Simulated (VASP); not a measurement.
Computed with PBE GGA, VASP's PBE PAW potentials (set 64) (plane waves; VASP 6.6.1).

A VASP calculation is set up with these files.

INCAR:
```
! general
SYSTEM  = P
PREC    = Normal
ENCUT   = 350   ! plane-wave cut-off (eV)
LREAL   = F   ! projection in real space or not
LASPH   = T
NBANDS  = 192

! electronic loop
EDIFF   = 1E-8
NELM    = 1   ! most electronic steps
ALGO    = Exact

! smearing
ISMEAR  = 0   ! Gaussian
SIGMA   = 0.01   ! width (eV)

! functional
GGA     = PE

! output
LWAVE   = T
LCHARG  = F

! other
LOPTICS = T
```

File POSCAR:
```
P
1
    1.6550000000    -5.2400000000     0.0000000000
    1.6550000000     5.2400000000     0.0000000000
    0.0000000000     0.0000000000     4.3800000000
P
4
Direct
  0.1017000000   0.8983000000   0.9194000000
  0.3983000000   0.6017000000   0.4194000000
  0.6017000000   0.3983000000   0.5806000000
  0.8983000000   0.1017000000   0.0806000000
```

**KPOINTS**
```
Automatic mesh
0
Gamma
4 4 4
0 0 0
```

POTCAR, in this order: P_GW (PBE.64 set). Program: vasp_std. Read from the step before: WAVECAR.

Output of the run:

File OSZICAR:
```
       N       E                     dE             d eps       ncg     rms          rms(c)
DIA:   1    -0.213188543007E+02   -0.21319E+02    0.00000E+00     0   0.000E+00
   1 F= -.21318854E+02 E0= -.21318854E+02  d E =-.617173E-60
 imaginary and real dielectric function
```

### OUTCAR
```


 plasma frequency squared (from intraband transitions) (eV^2)
  --------------------------------------------------------------------------------------
       0.000       0.000       0.000
       0.000       0.000       0.000
       0.000       0.000       0.000

 plasma frequency squared (from interband transitions, int dw w eps(2)(w)) (eV^2)
  --------------------------------------------------------------------------------------
     364.138       0.000       0.000       0.000       0.000       0.000
       0.000       0.000     335.420       0.000       0.000      -0.000
       0.000       0.000       0.000       0.000     333.661       0.000
```
(Selected blocks of OUTCAR.)

### OUTCAR
```
 val. band max:        6.1508767848   @ k =   0.5000   0.5000   0.0000

 cond. band min:       6.4814340190   @ k =   0.5000   0.5000   0.0000



 k-point     1 :       0.0000    0.0000    0.0000
  band No.  band energies     occupation
      1      -9.6752      2.00000
      2      -6.6387      2.00000
      3      -3.3714      2.00000
      4      -0.7891      2.00000
      5       1.2502      2.00000
      6       1.5409      2.00000
      7       2.1715      2.00000
      8       3.3365      2.00000
      9       3.6488      2.00000
     10       4.8233      2.00000
     11       6.9267      0.00000
     12       7.3252      0.00000
     13       8.0930      0.00000
     14       9.2228      0.00000
     15      11.5207      0.00000
     16      12.4408      0.00000
     17      13.3475      0.00000
     18      13.5561      0.00000
     19      13.7801      0.00000
     20      14.0412      0.00000
     21      14.7739      0.00000
     22      14.8610      0.00000
     23      15.9599      0.00000
     24      17.4199      0.00000
     25      17.8488      0.00000
     26      18.2326      0.00000
     27      19.0986      0.00000
     28      20.3882      0.00000
     29      21.4426      0.00000
     30      21.8490      0.00000
     31      22.5813      0.00000
     32      22.7354      0.00000
     33      23.0676      0.00000
     34      23.1629      0.00000
     35      24.0333      0.00000
     36      24.6423      0.00000
     37      26.5041      0.00000
     38      26.6488      0.00000
     39      26.8049      0.00000
     40      27.0986      0.00000
     41      27.3536      0.00000
     42      28.2609      0.00000
     43      29.3198      0.00000
     44      31.4926      0.00000
     45      32.0273      0.00000
     46      32.9313      0.00000
     47      33.6268      0.00000
     48      34.1164      0.00000
     49      34.3434      0.00000
     50      34.5985      0.00000
     51      34.6080      0.00000
     52      35.1588      0.00000
...
```

This step starts from the orbitals in WAVECAR and does one exact diagonalisation to get the empty bands, with no further self-consistency cycle.

The compound is P in the black structure. The cell was not relaxed at this level. The k-mesh is coarse (spacing up to 0.50 per Å, 2π included), so the numbers may not be converged in it.
